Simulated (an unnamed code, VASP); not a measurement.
**La (linear La chain): VASP beside the unnamed code**

One calculation is typed for both programs; each brings its own data sets. How far apart do they land? The structure shown is the end of the unnamed-code relaxation below. Other levels of theory on this material are compared in a session of their own.

Calculated with the unnamed code; plane waves, with VASP 6.6.1 beside it; PBEsol.

## 1. Starting point

The cell holds 2 atoms: 2 La. Its edges and angles: a = 7.500 Å, b = 7.500 Å, c = 5.824 Å, α = 90.0°, β = 90.0°, γ = 90.0°. Vacuum lies along a and b. The structure's axis is c.

## 2. The unnamed code: relaxation, PBEsol

The unnamed code runs on its default PAW (the set named soft_2) files.

This run makes the geometry at which the two programs are then compared.

File input.yaml:

```yaml
crystal:
  lattice:
    - [7.5, 0.0, 0.0]
    - [0.0, 7.5, 0.0]
    - [0.0, 0.0, 7.866]
  atoms:
    - { symbol: La, position: [0.5, 0.5, 0.0], spin: 1.0 }
    - { symbol: La, position: [0.5, 0.5, 0.5], spin: -1.0 }
magnetization:
  spin_polarized: true
kpoints:
  mp_grid: { grid: [1, 1, 11] }
scf:
  occupations: { method: fermi_dirac, width: 0.05 }
hamiltonian:
  xc: pbesol
relax:
  cell: { fix: [a, b, alpha, beta, gamma] }
  max_steps: 60
```

Started as:

```console
dft run input.yaml --threads 4 --pin off --max-ram 8192MiB --backend cpu --events-out ev --progress --plain --runs-dir out
```

Numbers of over 12 decimals in the logs are rounded to 6 here.

The program printed:

```text
Engine: dft, aarch64-unknown-linux-gnu
Pseudopotentials: kind: paw
Pseudopotential: La, paw, valence charge 11, recommended cutoff 420 eV (normal), La.paw
Functional definition: PBEsol
  exchange = pbesol_x
  correlation = pbesol_c
Crystal: 2 atoms, lattice volume = 442.462 Å³
Basis set: ecut = 420 eV, 8627 PW (Γ), exchange–correlation on 108×108×108 points (8 copies of the dense FFT grid, shifted against one another)
Bands: 16, of which v1, the nominal top of the filled ones, is band 11 counted from 1 (10 counted from 0)
Symmetry: 16 space group operations
Space group: P4/mmm (ITA 123), of the structure as read, at distance tolerance 7.6e-5 Å
Magnetic group: BNS 123.348 (UNI 1008), of the structure as read, at distance tolerance 7.6e-5 Å
k-points: 6 of 11
Non-local potential: La, projectors of the file, l = 0: 3, l = 1: 2, l = 2: 2, l = 3: 3
PAW form: soft (Blöchl's): semilocal exchange-correlation on the pseudo side does not see the compensation charge
PAW frozen core: La, regenerated for the run's functional, and the local potential with it (the file was generated under x = pbe(κ = 0.804, μ = 0.219515), c = pbe(β = 0.066725))
PAW one-centre angular grid: La, 590 points (default); XC on 64 Gauss nodes
Initial density: superposition of atomic densities (neutral atoms: chi_scale 0, normalization atom)
Starting moments: Σ|m| = 2 μB on 2 of 2 sites
Starting magnetic order: antiferromagnet; a translation exchanges its spin sublattices: spin-degenerate at every k-point
Initial wavefunctions: pseudopotential atomic-orbital guess
Functional: x = pbesol(κ = 0.804, μ = 0.123457), c = pbesol(β = 0.046)
SCF iter   1: F=—  HF=-12316.571252 eV  |F-HF|=—  |Δ(HF+E_count)|=         —  Δρ=1.35e-2 (↑1.35e-2 ↓1.35e-2)  dr2=6.52e0  dr2_m=1.27e-1  M=0.000 μB ∫|m|=1.359 μB  β_m=0.30  ethr=3.10e-3  ⟨swp⟩=5.5  Hψ=922  notcnv=0
Mixer restart at iter 1: flushing history
automatic band count: the SCF goes on with 21 bands, as 16 were too few: the levels above may hold too much charge
preconditioner: auto → LDOS  [metal: Δε(μ)=0.038 eV  Ē_g=0.747 eV  σ=0.050 eV  W_gap=0.19  n_scr=28 (ndim 8)  ℏωp=4.3 eV  f_vac=0.357  D(μ)=32.91/eV (n_scr^D=372)]
spin=Collinear: LDOS preconditioning applied to the charge; magnetization (m = ρ↑ − ρ↓) channel mixes plain (no charge-response kernel on spin).
SCF iter   2: F=—  HF=-12316.212604 eV  |F-HF|=—  |Δ(HF+E_count)|=   3.59e-1  Δρ=5.85e-3 (↑5.85e-3 ↓5.85e-3)  dr2=1.92e0  dr2_m=2.66e-2  M=0.000 μB ∫|m|=1.053 μB  β_m=0.43  ethr=3.10e-3  ⟨swp⟩=1.0  Hψ=174  notcnv=0
SCF iter   3: F=—  HF=-12316.231634 eV  |F-HF|=—  |Δ(HF+E_count)|=   1.90e-2  Δρ=1.19e-2 (↑1.19e-2 ↓1.19e-2)  dr2=2.74e0  dr2_m=1.42e-1  M=0.000 μB ∫|m|=1.317 μB  β_m=0.36  ethr=3.10e-3  ⟨swp⟩=5.3  Hψ=959  notcnv=0
automatic band count: the SCF goes on with 31 bands, as 21 were too few: the levels above may hold too much charge
SCF iter   4: F=—  HF=-12316.140682 eV  |F-HF|=—  |Δ(HF+E_count)|=   9.10e-2  Δρ=3.30e-3 (↑3.30e-3 ↓3.30e-3)  dr2=2.45e-1  dr2_m=2.13e-2  M=0.000 μB ∫|m|=0.741 μB  β_m=0.34  ethr=3.10e-3  ⟨swp⟩=2.0  Hψ=257  notcnv=0
SCF iter   5: F=—  HF=-12316.128859 eV  |F-HF|=—  |Δ(HF+E_count)|=         —  Δρ=2.46e-3 (↑2.46e-3 ↓2.46e-3)  dr2=3.50e-2  dr2_m=1.80e-2  M=0.000 μB ∫|m|=0.568 μB  β_m=0.34  ethr=1.11e-3  ⟨swp⟩=1.8  Hψ=207  notcnv=0
Mixer restart at iter 5: flushing history
SCF iter   6: F=—  HF=-12316.131449 eV  |F-HF|=—  |Δ(HF+E_count)|=   2.59e-3  Δρ=1.75e-3 (↑1.75e-3 ↓1.75e-3)  dr2=1.69e-2  dr2_m=1.04e-2  M=0.000 μB ∫|m|=0.519 μB  β_m=0.67  ethr=1.59e-4  ⟨swp⟩=2.2  Hψ=234  notcnv=0
SCF iter   7: F=—  HF=-12316.138950 eV  |F-HF|=—  |Δ(HF+E_count)|=   7.50e-3  Δρ=6.37e-4 (↑6.37e-4 ↓6.37e-4)  dr2=8.89e-3  dr2_m=5.08e-4  M=0.000 μB ∫|m|=0.366 μB  β_m=0.67  ethr=7.69e-5  ⟨swp⟩=2.2  Hψ=325  notcnv=0
SCF iter   8: F=—  HF=-12316.139318 eV  |F-HF|=—  |Δ(HF+E_count)|=   3.68e-4  Δρ=5.41e-4 (↑5.41e-4 ↓5.41e-4)  dr2=2.53e-3  dr2_m=6.70e-4  M=0.000 μB ∫|m|=0.287 μB  β_m=0.57  ethr=4.04e-5  ⟨swp⟩=2.3  Hψ=341  notcnv=0
SCF iter   9: F=—  HF=-12316.139531 eV  |F-HF|=—  |Δ(HF+E_count)|=   2.12e-4  Δρ=2.37e-4 (↑2.37e-4 ↓2.37e-4)  dr2=1.13e-3  dr2_m=3.91e-5  M=0.000 μB ∫|m|=0.247 μB  β_m=0.63  ethr=1.15e-5  ⟨swp⟩=2.0  Hψ=325  notcnv=0
SCF iter  10: F=—  HF=-12316.139828 eV  |F-HF|=—  |Δ(HF+E_count)|=   2.98e-4  Δρ=8.58e-5 (↑8.58e-5 ↓8.58e-5)  dr2=7.52e-5  dr2_m=1.14e-5  M=0.000 μB ∫|m|=0.189 μB  β_m=0.73  ethr=5.14e-6  ⟨swp⟩=2.0  Hψ=207  notcnv=0
SCF iter  11: F=—  HF=-12316.139963 eV  |F-HF|=—  |Δ(HF+E_count)|=   1.35e-4  Δρ=5.35e-5 (↑5.35e-5 ↓5.35e-5)  dr2=7.08e-6  dr2_m=1.01e-5  M=0.000 μB ∫|m|=0.171 μB  β_m=0.87  ethr=3.42e-7  ⟨swp⟩=2.2  Hψ=261  notcnv=0
SCF iter  12: F=—  HF=-12316.140161 eV  |F-HF|=—  |Δ(HF+E_count)|=   1.98e-4  Δρ=3.26e-5 (↑3.26e-5 ↓3.26e-5)  dr2=1.25e-6  dr2_m=4.13e-6  M=0.000 μB ∫|m|=0.121 μB  β_m=0.93  ethr=3.22e-8  ⟨swp⟩=3.0  Hψ=345  notcnv=0
[...]
SCF 8 converged in 7 iterations: F = -12317.912328 eV  dr2 = 9.00e-8
relax step   8: F+E_penalty+E_count = -12317.91232831 eV  Δ(F+E_penalty+E_count) = -3.227e-3 eV  max|allowed force component| = 0.000e0 eV/Å  Δτ_max = 0.0000 Å  P = -0.469 GPa  Ω = 327.014 Å³  energy of the carried Pulay correction = +2.407e-4 eV  fix = [a, b, alpha, beta, gamma]  reactions: a -0.735, b -0.735 GPa  (7 SCF iters, dr2 threshold 2.00e-7 eV, accepted)
[...]
relax step   9: F+E_penalty+E_count = -12317.91244771 eV  Δ(F+E_penalty+E_count) = -1.194e-4 eV  max|allowed force component| = 0.000e0 eV/Å  Δτ_max = 0.0000 Å  P = -0.489 GPa  Ω = 327.612 Å³  energy of the carried Pulay correction = +2.393e-4 eV  fix = [a, b, alpha, beta, gamma]  reactions: a -0.733, b -0.733 GPa  (8 SCF iters, dr2 threshold 1.06e-8 eV, accepted)
[...]
relax step  10: F+E_penalty+E_count = -12317.91194909 eV  Δ(F+E_penalty+E_count) = +4.986e-4 eV  max|allowed force component| = 0.000e0 eV/Å  Δτ_max = 0.0000 Å  P = -0.488 GPa  Ω = 327.612 Å³  fix = [a, b, alpha, beta, gamma]  reactions: a -0.733, b -0.733 GPa  stress off target by 4.48e-4 GPa on what of the cell is left free  SCF on the basis re-selected at this cell (its energy is not comparable with the rows above)  (7 SCF iters)
basis re-selected at this cell: Δ(F+E_penalty+E_count) = +4.986e-4 eV, ΔP = +0.001 GPa vs the last step (what re-selecting the basis moved, of the pressure what is left beyond the Pulay correction that the steps carried, after the strain that the cell walked since its last selection, with what the two solves' SCF thresholds leave and, on support functions, any second-order correction that the steps lacked; it is no measure of the basis error at this ecutwfc). The dense FFT grid was sized anew with the basis: this SCF ran on 54×54×40 points, the steps before it on 54×54×54, so part of this shift can come from that change (see relax.cell in the input reference). [rest of the remark cut]
SCF converged after 7 iterations
Magnetization: 0.0000 μB (11.0000 up, 11.0000 down)
Absolute magnetization: 0.0000 μB (∫|ρ↑−ρ↓|, with the PAW one-centre terms)
Spin contamination: 0.0000 ħ² per cell (⟨S²⟩ above its minimum at these occupations)
Per-site moments (μB) at R_I (Å): [(1.8737881388653955e-8, 1.201244), (-1.8737881388653955e-8, 1.201244)]
Free energy (F): -12317.911949 eV
Harris-Foulkes:  -12317.911949 eV  (|F-HF|=5.46e-12)
Internal energy: -12317.880769 eV  (E = F + TS)
E sigma→0 (E₀):  -12317.896359 eV
Entropy (-TS):   -0.031180 eV (-15.590 meV/atom)
Fermi energy:    0.069031 eV
--- Per-component energies (eV) ---
  E_band       = -337.880426
  E_kinetic    = 388.306225
  E_local      = -2289.084549  (includes V_loc(G=0)·N_el)
  E_nonlocal   = 194.078465
  E_hartree    = 893.818257
  E_xc         = -273.065115
  E_vxc        = -289.763684  (∫ρ·V_xc dr)
  E_paw        = -10657.366722  (= ΣΔE_a)
  E_vpaw       = -129.053317  (= ΣTr[D̂ρ^β])
  E_aug_tail   = -0.000000  (compensation charges beyond the density's cutoff)
  E_ewald      = -574.906349
  E_core_change = 0.339019  (= ΣΔE_core)
  E_smearing   = -0.031180  (= −TS)
  E_closure    = 0.000000  (closes the sum)
  Σ components = -12317.911949   (vs F -12317.911949, Δ=0.00e0)
--- Forces (eV/Å), atoms counted from 1 ---
  atom   1  La     0.00000000     0.00000000     0.00000000
  atom   2  La     0.00000000     0.00000000     0.00000000
  max |Σ_I F_I| component: 5.36e-29 eV/Å
--- Stress (GPa, compression-positive) ---
       -0.732865       0.000000       0.000000
        0.000000      -0.732865       0.000000
        0.000000       0.000000       0.000448
  P = ⅓ Tr σ = -0.4884 GPa (-4.884 kbar)
--- Relaxed structure (9 steps of the walk, 9 accepted, 1 SCFs on fresh bases) ---
  F+E_penalty+E_count = -12317.91194909 eV   max|allowed force component| = 0.000e0 eV/Å   (the final SCF, on the basis selected at the relaxed cell)
  cell:  # Å, volume = 327.6119 Å³
    - [7.5, 0.0, 0.0]
    - [0.0, 7.5, 0.0]
    - [0.0, 0.0, 5.824212]
  atoms:
    - { symbol: La, position: [0.5, 0.5, 0.0] }
    - { symbol: La, position: [0.5, 0.5, 0.5] }
```

Elapsed: 21 s, on 4 threads of Arm Neoverse V2, shared host.

The column dr2 measures how far the density is from self-consistency, as an energy; F and HF (Harris–Foulkes) agree once it is small.

## 3. VASP: single point, PBEsol

The same cell, functional, mesh and smearing now go to VASP, with its own data sets.

Lines of VASP's logs that name or quote its potential files are left out.

File INCAR:

```
SYSTEM = La
PREC = Accurate
ENCUT = 500
EDIFF = 1E-06
NELM = 200
ISMEAR = -1
SIGMA = 0.05
LREAL = .FALSE.
ALGO = Normal
GGA = PS
NBANDS = 18
ISPIN = 2
MAGMOM = 0 -0
LASPH = .TRUE.
LMAXMIX = 6
AMIX = 0.2
BMIX = 1E-04
AMIX_MAG = 0.8
BMIX_MAG = 1E-04
LORBIT = 11
LWAVE = .FALSE.
LCHARG = .FALSE.
ISIF = 2
GGA_COMPAT = .FALSE.
KPAR = 2
```

File POSCAR:

```
La
1.0
    7.5000000000      0.0000000000      0.0000000000
    0.0000000000      7.5000000000      0.0000000000
    0.0000000000      0.0000000000      5.8242122637
La
2
Direct
    0.5000000000      0.5000000000      0.0000000000
    0.5000000000      0.5000000000      0.5000000000
```

File KPOINTS:

```
Automatic mesh
0
Gamma
1 1 11
0 0 0
```

PAW data sets: La (PBE family, release 64).

Started as:

```console
mpirun -np 2 vasp_std
```

The program printed:

```text
[banner, memory and clock lines left out]
running    2 mpi-ranks, on    1 nodes
 distrk:  each k-point on    1 cores,    2 groups
 distr:  one band on    1 cores,    1 groups

 POSCAR found type information on POSCAR La
 POSCAR found :  1 types and       2 ions
|                                                                             |
|               ----> ADVICE to this user running VASP <----                  |
|                                                                             |
|     You enforced a specific xc type in the INCAR file but a different       |
|     [... a line on the potential file left out ...]
|     I HOPE YOU KNOW WHAT YOU ARE DOING!                                     |
|                                                                             |

 LDA part: xc-table for (Slater+PW92), standard interpolation
 POSCAR, INCAR and KPOINTS ok, starting setup
 FFT: planning ... GRIDC
 FFT: planning ... GRID_SOFT
 FFT: planning ... GRID
 WAVECAR not read
 entering main loop
       N       E                     dE             d eps       ncg     rms          rms(c)
DAV:   1     0.332847756408E+03    0.33285E+03   -0.68813E+03   432   0.992E+02
DAV:   2     0.128206527220E+03   -0.20464E+03   -0.19901E+03   552   0.252E+02
DAV:   3     0.921790967927E+01   -0.11899E+03   -0.11801E+03   578   0.159E+02
DAV:   4    -0.660292403217E+01   -0.15821E+02   -0.15471E+02   700   0.748E+01
DAV:   5    -0.990845462185E+01   -0.33055E+01   -0.30454E+01   862   0.360E+01    0.820E+00
DAV:   6    -0.595755803710E+01    0.39509E+01   -0.18584E+01   744   0.307E+01    0.625E+00
DAV:   7    -0.614242366027E+01   -0.18487E+00   -0.72790E+00   864   0.145E+01    0.369E+00
DAV:   8    -0.604777638328E+01    0.94647E-01   -0.10792E+00   838   0.704E+00    0.176E+00
DAV:   9    -0.602422263912E+01    0.23554E-01   -0.29720E-01   848   0.463E+00    0.421E-01
DAV:  10    -0.602677298115E+01   -0.25503E-02   -0.26825E-02   798   0.125E+00    0.344E-01
DAV:  11    -0.603192074015E+01   -0.51478E-02   -0.19827E-02   816   0.844E-01    0.282E-01
DAV:  12    -0.602951795803E+01    0.24028E-02   -0.57001E-03   784   0.573E-01    0.443E-02
DAV:  13    -0.602964483663E+01   -0.12688E-03   -0.30604E-04   760   0.160E-01    0.679E-02
DAV:  14    -0.602962034761E+01    0.24489E-04   -0.25681E-04   776   0.132E-01    0.197E-02
DAV:  15    -0.602964035567E+01   -0.20008E-04   -0.61895E-05   848   0.659E-02    0.127E-02
DAV:  16    -0.602964144756E+01   -0.10919E-05   -0.51731E-06   704   0.182E-02    0.112E-02
DAV:  17    -0.602964865577E+01   -0.72082E-05   -0.29222E-05   768   0.383E-02    0.101E-02
DAV:  18    -0.602965195321E+01   -0.32974E-05   -0.12589E-05   816   0.210E-02    0.767E-03
DAV:  19    -0.602965396735E+01   -0.20141E-05   -0.55014E-06   784   0.138E-02    0.580E-03
DAV:  20    -0.602965474473E+01   -0.77738E-06   -0.11519E-06   520   0.101E-02
   1 F= -.60296547E+01 E0= -.60145447E+01  d E =-.302202E-01  mag=     0.0000
```

Parts of OUTCAR (step 3):

```text
ion  position               nearest neighbor table
   1  0.500  0.500  0.000-   2 2.91   2 2.91
   2  0.500  0.500  0.500-   1 2.91   1 2.91

  LATTYP: Found a simple tetragonal cell.
 ALAT       =     7.5000000000
 C/A-ratio  =     0.7765616352

 Subroutine GETGRP returns: Found 16 space group operations
 (whereof 16 operations were pure point group operations)

The static configuration has the point symmetry D_4h.

 Found      6 irreducible k-points:

   k-points           NKPTS =      6   k-points in BZ     NKDIM =      6   number of bands    NBANDS=     18

   dimension x,y,z NGX =    56 NGY =   56 NGZ =   42
   dimension x,y,z NGXF=   112 NGYF=  112 NGZF=   84

   ENCUT  =  500.0 eV  36.75 Ry    6.06 a.u.  13.67 13.67 10.62*2*pi/ulx,y,z

   NELECT =      22.0000    total number of electrons

 k-points in reciprocal lattice and weights: Automatic mesh
   0.00000000  0.00000000  0.00000000       0.091
   0.00000000  0.00000000  0.09090909       0.182
   0.00000000  0.00000000  0.18181818       0.182
   0.00000000  0.00000000  0.27272727       0.182
   0.00000000  0.00000000  0.36363636       0.182
   0.00000000  0.00000000  0.45454545       0.182

 average (electrostatic) potential at core
       1-105.1525       2-105.1525

 E-fermi :  -0.6444

 spin component 1
 k-point     1 :       0.0000    0.0000    0.0000
  band No.  band energies     occupation
    ...
      8     -15.1795      1.00000
      9      -1.6350      1.00000
     10      -1.6350      1.00000
     11      -1.5786      1.00000
     12      -1.2367      0.99999
     13      -0.3599      0.00337
     14      -0.0621      0.00001
     15       0.4933      0.00000
     16       0.5295      0.00000
     17       0.5295      0.00000
    ...

 k-point     2 :       0.0000    0.0000    0.0909
  band No.  band energies     occupation
    ...
      8     -15.2967      1.00000
      9      -1.5772      1.00000
     10      -1.5772      1.00000
     11      -1.5095      1.00000
     12      -1.1114      0.99991
     13      -0.3351      0.00206
     14      -0.0414      0.00001
     15       0.4687      0.00000
     16       0.5155      0.00000
     17       0.5157      0.00000
    ...

 k-point     3 :       0.0000    0.0000    0.1818
  band No.  band energies     occupation
    ...
      8     -15.6264      1.00000
      9      -1.4086      1.00000
     10      -1.4086      1.00000
     11      -1.3704      1.00000
     12      -0.7082      0.78198
     13      -0.2621      0.00048
     14       0.0190      0.00000
     15       0.3818      0.00000
     16       0.4664      0.00000
     17       0.4675      0.00000
    ...

 k-point     4 :       0.0000    0.0000    0.2727
  band No.  band energies     occupation
    ...
      7     -17.4466      1.00000
      8     -16.1131      1.00000
      9      -1.1941      0.99998
     10      -1.1440      0.99995
     11      -1.1440      0.99995
     12      -0.1450      0.00005
     13      -0.1215      0.00003
     14       0.1141      0.00000
     15       0.2023      0.00000
     16       0.3620      0.00000
    ...

 k-point     5 :       0.0000    0.0000    0.3636
  band No.  band energies     occupation
    ...
      7     -17.5308      1.00000
      8     -16.6913      1.00000
      9      -0.9699      0.99852
     10      -0.8096      0.96462
     11      -0.8096      0.96462
     12      -0.0718      0.00001
     13       0.0081      0.00000
     14       0.1769      0.00000
     15       0.1769      0.00000
     16       0.2345      0.00000
    ...

 k-point     6 :       0.0000    0.0000    0.4545
  band No.  band energies     occupation
    ...
      5     -17.7196      1.00000
      6     -17.6245      1.00000
      7     -17.6245      1.00000
      8     -17.3006      1.00000
      9      -0.6979      0.74455
     10      -0.4446      0.01808
     11      -0.4446      0.01808
     12      -0.3892      0.00604
     13      -0.0996      0.00002
     14      -0.0996      0.00002
    ...

  Total       -1.5004975     -1.5004975      0.0937285      0.0000000      0.0000000      0.0000000
  in kB       -7.3381423     -7.3381423      0.4583767      0.0000000      0.0000000      0.0000000
  external PRESSURE =      -4.7393026 kB  Pullay stress =       0.0000000 kB

  energy-cutoff  :      500.00
  volume of cell :      327.61
      direct lattice vectors                 reciprocal lattice vectors
     7.500000000  0.000000000  0.000000000     0.133333333  0.000000000  0.000000000
     0.000000000  7.500000000  0.000000000     0.000000000  0.133333333  0.000000000
     0.000000000  0.000000000  5.824212264     0.000000000  0.000000000  0.171697039

 POSITION                                       TOTAL-FORCE (eV/Angst)
 -----------------------------------------------------------------------------------
      3.75000      3.75000      0.00000         0.000000      0.000000     -0.000000
      3.75000      3.75000      2.91211        -0.000000      0.000000      0.000000
 -----------------------------------------------------------------------------------
    total drift:                               -0.000000      0.000000      0.000000

  FREE ENERGIE OF THE ION-ELECTRON SYSTEM (eV)
  ---------------------------------------------------
  free  energy   TOTEN  =        -6.0296547447 eV

  energy  without entropy=       -5.9994345643  energy(sigma->0) =       -6.01454465

 total charge
# of ion       s       p       d       f       tot
--------------------------------------------------
    1        2.054   5.507   1.126   0.123   8.809
    2        2.054   5.507   1.126   0.123   8.809
--------------------------------------------------
tot          4.107  11.013   2.252   0.246  17.618

 magnetization (x)
# of ion       s       p       d       f       tot
--------------------------------------------------
    1        0.000  -0.000   0.000   0.000   0.000
    2        0.000  -0.000   0.000   0.000   0.000
--------------------------------------------------
tot          0.000  -0.000   0.000   0.000   0.000

[... 6 further parts left out ...]
```

## 4. Comparison

Known differences besides the potentials themselves: the cutoff is 420 eV in the unnamed code and 500 eV in VASP; the unnamed code makes its cores anew for this functional, VASP keeps those of its PBE data sets; the unnamed code's pressure holds a Pulay correction, VASP's none. Total energies have different zeros and are not compared.

The two programs side by side:

```tsv
quantity	unnamed code	VASP	difference
pressure (GPa)	-0.49	-0.47	-0.01
```

## 5. Summary of results

```
difference in pressure (single point, PBEsol) : -0.014 GPa
```

What this shows: The difference in pressure is -0.014 GPa (single point, PBEsol), within the 1 GPa picked in this series as the mark of a large difference. 4 further pairs of this series are not shown here. How closely two codes agree says nothing of how well the functional describes the real material.

[Lines on the potential files, build, host, timing and source positions are cut from VASP's logs without a mark.]

[Logs are printed without paths, hosts, clocks, repeated set-up lines and the standing remarks that a program may print on its own settings, such as how far it seeks lower states.]

[Hosts, paths, dates, database ids (printed as entryN), source tags and the programs' standing remarks are cut or masked in the printed files.]

[VASP runs that did not converge can be left out without a line of their own.]
